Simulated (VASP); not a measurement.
CeTe3, 4 atoms in the cell. Symmetry: Pm-3m, No. 221, cubic system. The conventional cell has a = 5.089 Å, b = 5.089 Å, c = 5.089 Å, α = 90.00°, β = 90.00°, γ = 90.00°. Around Te (site symmetry 4/mmm) lie 8 Te at 3.60 Å and 4 Ce at 3.60 Å. Around Ce (site symmetry m-3m) lie 12 Te at 3.60 Å. The cell was built by a generator and needn't be a form met in nature.

* Program: VASP 6.6.1
* Task: density of states
* Functional: PBE
* Potentials or basis: VASP PAW PBE potentials, release 64 (Te, Ce)
* Cutoff: 520 eV
* k mesh: 5 × 5 × 5
* Occupations: methfessel-paxton, width 0.018 eV
* Spin: no spin polarisation
* Dipole correction: no
* k mesh for the DOS: 8 × 8 × 8
* Occupations for the DOS: tetrahedron
* Further INCAR settings: ALGO = Normal; EDIFF = 1e-07; NBANDS = 23

Potentials or basis: VASP PAW PBE potentials, release 64 (Te, Ce).

The run is started by

```console
$ cat potpaw_PBE.64/Te/POTCAR potpaw_PBE.64/Ce/POTCAR > POTCAR
$ cp INCAR.step1 INCAR
$ cp KPOINTS.step1 KPOINTS
$ mpirun -np 1 vasp_std > vasp.out
$ cp INCAR.step2 INCAR
$ cp KPOINTS.step2 KPOINTS
$ mpirun -np 1 vasp_std > vasp.out
```

Hardware: 1 thread of Intel(R) Xeon(R) Platinum 8488C (Sapphire Rapids), on a shared host.

Q: How long does it take, and how much memory?

A: Run time: 2.1 min on 1 thread of Intel(R) Xeon(R) Platinum 8488C (Sapphire Rapids) (shared host), peak memory 0.29 GiB. Counts: scf iterations 10, k points 35.
